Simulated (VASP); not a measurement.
OSZICAR of a VASP run on ZnF₂:

**OSZICAR**
```
       N       E                     dE             d eps       ncg     rms          rms(c)
DAV:   1    -0.115210135775E+03   -0.11521E+03   -0.19508E-03  3200   0.170E+00    0.866E-02
DAV:   2    -0.115210060304E+03    0.75471E-04   -0.95730E-04  3360   0.523E-01    0.233E-02
DAV:   3    -0.115210034695E+03    0.25609E-04   -0.75989E-05  3664   0.136E-01    0.118E-02
DAV:   4    -0.115210013666E+03    0.21029E-04   -0.15264E-05  3568   0.114E-01    0.435E-03
DAV:   5    -0.115210004211E+03    0.94547E-05   -0.18979E-05  4068   0.919E-02    0.281E-03
DAV:   6    -0.115210003159E+03    0.10524E-05   -0.29022E-05  3908   0.592E-02    0.253E-03
DAV:   7    -0.115210002700E+03    0.45888E-06   -0.10964E-05  3092   0.473E-02    0.276E-03
DAV:   8    -0.115210004594E+03   -0.18940E-05   -0.20255E-05  3224   0.262E-02    0.243E-03
DAV:   9    -0.115210005415E+03   -0.82140E-06   -0.70827E-06  2468   0.107E-02
   1 F= -.11521001E+03 E0= -.11521001E+03  d E =-.140293E-14
```

Question: Which electronic solver shows in the log?

Answer: It is blocked Davidson (ALGO = Normal, or the opening steps of other solvers). The INCAR had ALGO = Normal.

Question: Can the final energy be trusted as converged?

Answer: The run converged. It stopped with EDIFF = 1E-6, NELM = 100 (PBE GGA, plane waves, VASP's PBE PAW potentials (set 64)). This holds for the electrons only: it is a static run at fixed atoms, and forces of up to 0.22 eV/Å remain, so the energy is not that of a fully relaxed slab.

The cell is a thin slab with vacuum, built from ZnF2 (rutile): (110) face.
